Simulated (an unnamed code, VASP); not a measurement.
# Ca in two plane-wave programs

Aim: how closely do two programs agree when they are given the same cell, functional and k mesh? The cell is taken from a series of runs on this material, whose earlier steps may have relaxed, scaled, displaced or heated it; both programs get it as it stands.

Main program and level: unnamed code; plane waves, with VASP 6.6.1 beside it; PBE.

## (1) Set-up

The cell holds 3 atoms: 3 Ca. Cell: a = 3.818 Å, b = 3.818 Å, c = 34.800 Å, α = 90.0°, β = 90.0°, γ = 90.0°. Vacuum lies along c.

## (2) the unnamed code: zone-centre phonons, PBE

The unnamed code runs on its default PAW (the set named soft_2) files.

Second derivatives magnify differences that forces hide, and they need a tight electronic threshold.

Contents of input.yaml:

```yaml
crystal:
  lattice:
    - [2.6995633856, 2.6995633856, 0.0]
    - [-2.6995633856, 2.6995633856, 0.0]
    - [0.0, 0.0, 34.800026]
  atoms:
    - { symbol: Ca, position: [0.0, 0.0, 0.1869369891] }
    - { symbol: Ca, position: [0.5, 0.5, 0.2658043991] }
    - { symbol: Ca, position: [0.0, 0.0, 0.3446718091] }
  periodic: [true, true, false]
kpoints:
  mp_grid: { grid: [12, 12, 1] }
hamiltonian:
  xc: pbe
scf:
  occupations: { method: methfessel_paxton, width: 0.15 }
output:
  eigenvalues: true
phonons:
  method: dfpt
```

The run is started by

```
$ dft run input.yaml --threads 8 --pin off --max-ram 14336MiB --backend cpu --events-out ev --progress --plain --runs-dir out
```

Numbers of over 12 decimals in the logs are rounded to 6 here.

Log:

```text
Warning: crystal.symmetry: narrowed to the stabiliser of the run's FFT grids — unitary ops 16 → 8. A phonons.method: dfpt run fills in the rows of the dynamical matrix that it does not solve by its symmetry operations, which is exact only for operations that map its FFT grids onto themselves: filled in by any other, the frequencies could depend on the order in which like atoms are typed, or, by more than the grids' own error, on where the crystal sits among the grids' points. Excluded: 8 operations. The run can therefore solve more perturbations, solve them on more k-points, or both, and cost more. [rest of the remark cut]
Engine: dft, aarch64-unknown-linux-gnu
Pseudopotentials: kind: paw
Pseudopotential: Ca, paw, valence charge 10, recommended cutoff 420 eV (normal), Ca.paw
Functional definition: PBE
  parameter kappa = 0.804
  parameter beta = 0.066725
  exchange = pbe_x(kappa = kappa, mu = beta*pi^2/3)
  correlation = pbe_c(beta = beta)
Crystal: 3 atoms, lattice volume = 507.220 Å³
Basis set: ecut = 420 eV, 9909 PW (Γ), exchange–correlation on 54×54×480 points (8 copies of the dense FFT grid, shifted against one another)
Bands: 19, of which v1, the nominal top of the filled ones, is band 15 counted from 1 (14 counted from 0)
Symmetry: 16 space group operations
k-points: 43 of 144 (irreducible under 2 space group operations, time reversal used)
Non-local potential: Ca, projectors of the file, l = 0: 3, l = 1: 2, l = 2: 2
PAW form: soft (Blöchl's): semilocal exchange-correlation on the pseudo side does not see the compensation charge
PAW one-centre angular grid: Ca, 110 points (default); XC on 64 Gauss nodes
Initial density: superposition of atomic densities (neutral atoms: chi_scale 0, normalization atom), corrected by the library's trained network
Initial wavefunctions: pseudopotential atomic-orbital guess
Functional: x = pbe(κ = 0.804, μ = 0.219515), c = pbe(β = 0.066725)
SCF iter   1: F=—  HF=-5449.731511 eV  |F-HF|=—  |Δ(HF+E_count)|=         —  Δρ=1.30e-3  dr2=9.80e-2  ethr=1.77e-3  ⟨swp⟩=17.8  Hψ=18270  notcnv=0
automatic band count: the SCF goes on with 23 bands, as 19 were too few: they end inside the smearing window of the response
preconditioner: auto → LDOS  [metal: Δε(μ)=0.050 eV  Ē_g=2.539 eV  σ=0.150 eV  W_gap=0.27  n_scr=38 (ndim 8)  ℏωp=4.0 eV  f_vac=0.683  D(μ)=3.83/eV (n_scr^D=12)  β→1.0]
SCF iter   2: F=—  HF=-5449.722651 eV  |F-HF|=—  |Δ(HF+E_count)|=   8.86e-3  S|Δr|=    0.00e0  Δρ=6.13e-4  dr2=8.64e-3  ethr=3.27e-4  ⟨swp⟩=2.1  Hψ=1714  notcnv=0  defer=16
SCF iter   3: F=—  HF=-5449.722257 eV  |F-HF|=—  |Δ(HF+E_count)|=   3.94e-4  S|Δr|=    0.00e0  Δρ=3.32e-4  dr2=2.35e-3  ethr=2.88e-5  ⟨swp⟩=2.1  Hψ=1474  notcnv=0  defer=15
SCF iter   4: F=—  HF=-5449.721990 eV  |F-HF|=—  |Δ(HF+E_count)|=   2.67e-4  S|Δr|=    0.00e0  Δρ=7.55e-5  dr2=2.45e-4  ethr=7.83e-6  ⟨swp⟩=2.7  Hψ=1495  notcnv=0  defer=14
SCF iter   5: F=—  HF=-5449.721972 eV  |F-HF|=—  |Δ(HF+E_count)|=   1.73e-5  S|Δr|=    0.00e0  Δρ=1.94e-5  dr2=8.79e-6  ethr=8.15e-7  ⟨swp⟩=1.5  Hψ=992  notcnv=0  defer=14
SCF iter   6: F=—  HF=-5449.721974 eV  |F-HF|=—  |Δ(HF+E_count)|=   1.74e-6  S|Δr|=    0.00e0  Δρ=5.30e-6  dr2=2.37e-7  ethr=2.93e-8  ⟨swp⟩=2.7  Hψ=1261  notcnv=0  defer=14
SCF iter   7: F=—  HF=-5449.721783 eV  |F-HF|=—  |Δ(HF+E_count)|=   1.91e-4  S|Δr|=    0.00e0  Δρ=1.21e-6  dr2=1.70e-8  ethr=7.91e-10  ⟨swp⟩=3.1  Hψ=1826  notcnv=0  defer=10
SCF iter   8: F=—  HF=-5449.721783 eV  |F-HF|=—  |Δ(HF+E_count)|=   1.27e-8  S|Δr|=    0.00e0  Δρ=2.67e-7  dr2=2.00e-9  ethr=5.67e-11  ⟨swp⟩=2.9  Hψ=1443  notcnv=0  defer=10
SCF iter   9: F=—  HF=-5449.721783 eV  |F-HF|=—  |Δ(HF+E_count)|=   2.17e-9  S|Δr|=    0.00e0  Δρ=6.41e-8  dr2=1.50e-10  ethr=6.65e-12  ⟨swp⟩=2.1  Hψ=1119  notcnv=0  defer=10
SCF iter  10: F=-5449.721783 eV  HF=-5449.721783 eV  |F-HF|=1.36e-11  |Δ(HF+E_count)|=  3.71e-10  S|Δr|=    0.00e0  Δρ=1.06e-8  dr2=7.43e-13  ethr=1.00e-12  ⟨swp⟩=20.3  Hψ=7559  notcnv=0
SCF 1 converged in 10 iterations: F = -5449.721783 eV  dr2 = 7.43e-13
  greatest PAW one-centre occupation: 0.996 electrons in one spin orbital (limit 2), on the Ca atom at site 2 (counted from 0), in its partial waves of l = 0
DFPT response loops at Γ: preconditioner auto → none (partly filled bands, converged f_vac=0.684); β = 0.50; Broyden in place of MSR1
SCF converged after 10 iterations
Stability not checked: this state was not tested for a lower state beside it, because cold or Methfessel-Paxton smearing, or corrected tetrahedra, fill the levels in a way that the test cannot read (fill_not_monotonic; see scf.lower_state_search)
Free energy (F): -5449.721783 eV
Harris-Foulkes:  -5449.721783 eV  (|F-HF|=1.36e-11)
Internal energy: -5449.721337 eV  (E = F + TS)
E sigma→0 (E₀):  -5449.721671 eV
Entropy (-TS):   -0.000446 eV (-0.149 meV/atom)
Fermi energy:    -2.714091 eV
--- Per-component energies (eV) ---
  E_band       = -761.330361
  E_kinetic    = 825.756836
  E_local      = -36395.838935  (includes V_loc(G=0)·N_el)
  E_nonlocal   = 191.154631
  E_hartree    = 17659.033309
  E_xc         = -406.860473
  E_vxc        = -507.050666  (∫ρ·V_xc dr)
  E_paw        = -2574.711966  (= ΣΔE_a)
  E_vpaw       = -193.418879  (= ΣTr[D̂ρ^β])
  E_aug_tail   = -0.000018  (compensation charges beyond the density's cutoff)
  E_ewald      = 15251.745279
  E_smearing   = -0.000446  (= −TS)
  E_closure    = 0.000000  (closes the sum)
  Σ components = -5449.721783   (vs F -5449.721783, Δ=0.00e0)
--- Band table (eV; the first three rows and the last of 43) ---
  k-point 0: bands = [... 11 lower, -25.4603, -6.4871, -5.5066, -4.1226, -2.4258, -2.1788, -2.0886, -1.7158 (-1.7158°), ... 4 higher]
  k-point 1: bands = [... 11 lower, -25.4598, -6.4052, -5.4284, -4.0500, -2.3948, -2.1442, -2.0782, -1.7113 (-1.7113°), ... 4 higher]
  k-point 2: bands = [... 11 lower, -25.4585, -6.1637, -5.1993, -3.8394, -2.3126, -2.1514, -1.9839, -1.7290, ... 4 higher]
  k-point 42: bands = [... 11 lower, -25.4991, -2.9991, -2.9403, -2.6372, -2.1956, -2.1956, -1.9714, -1.9714, ... 4 higher]
  ° read free of the cell's end (the report's vacuum.weakly_bound_levels)
--- Phonons (Γ-DFPT): 6 representative perturbations + reference, on 43 of 144 k-points (Σ response iterations 32) ---
  ASR residual: 6.161e-5 → 0.000e0 eV/Å²; symmetrization residual: 8.438e-6 eV/Å²
  The last average, over the group as it would stand without the narrowing to the FFT grids, took up to 2.682e-7 eV/Å² of the zone centre's force constants
  ASR residual per site (eV/Å²): 2.04e-5 6.16e-5 2.05e-5
  Γ frequencies (cm⁻¹): 0.00 0.00 0.00 67.10 67.10 88.32 115.12 115.12 154.27
  non-analytic LO–TO correction: not included (Born effective charges unavailable; polar crystals: no LO–TO splitting at Γ)
```

Wall time 52 s (8 threads of Arm Neoverse V2, shared host); peak memory 2.1 GiB.

(Continued in part 2 of 2.)

[Lines on the potential files, build, host, timing and source positions are cut from VASP's logs without a mark.]

[Logs are printed without paths, hosts, clocks, repeated set-up lines and the standing remarks that a program may print on its own settings, such as how far it seeks lower states.]

[Hosts, paths, dates, database ids (printed as entryN), source tags and the programs' standing remarks are cut or masked in the printed files.]

[VASP runs that did not converge can be left out without a line of their own.]
